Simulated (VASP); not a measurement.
A run of VASP 6.6.1 is set up as follows.

Contents of INCAR:

```
SYSTEM = LuSb
  PREC = Accurate
  ENCUT = 600
  EDIFF = 1E-7
  ISMEAR = 0
  SIGMA = 0.02
  LREAL = .False.
  LASPH = .True.
  NELM = 100
  ALGO = Normal
  ISIF = 3
  LWAVE = .False.
  LCHARG = .False.
  GGA = PS
  IBRION = 2
  NSW = 100
  EDIFFG = -0.005
```

KPOINTS

```
regular mesh
0
Gamma
  8 8 8
  0 0 0
```

File POSCAR:

```
LuSb
1.0
    0.0000000000      3.3726785384      3.3726785384
    3.3726785384      0.0000000000      3.3726785384
    3.3726785384      3.3726785384      0.0000000000
Lu Sb
1 1
Direct
    0.0000000000      0.0000000000      0.0000000000
    0.7500000000      0.7500000000      0.7500000000
```

Potentials or basis: VASP PAW PBE potentials, release 64 (Lu, Sb).

Command:

```console
$ cat potpaw_PBE.64/Lu/POTCAR potpaw_PBE.64/Sb/POTCAR > POTCAR
$ mpirun -np 1 vasp_std > vasp.out
```

(1) Predict the band gap on the k mesh.

(2) Estimate the relaxed cell.

Answers

(1) 1.44 eV, direct.

(2) a = 4.776 Å, b = 4.776 Å, c = 4.776 Å, α = 60.00°, β = 60.00°, γ = 60.00°.

Caveat: spin-orbit coupling is left out, which moves the levels of the heavy elements.

Cost: the PBEsol cell relaxation behind this (2 atoms in its input) took 1.8 min of wall time on one MPI rank of Intel Xeon 6975P-C (Granite Rapids). The host was shared with other jobs, which can slow a run.
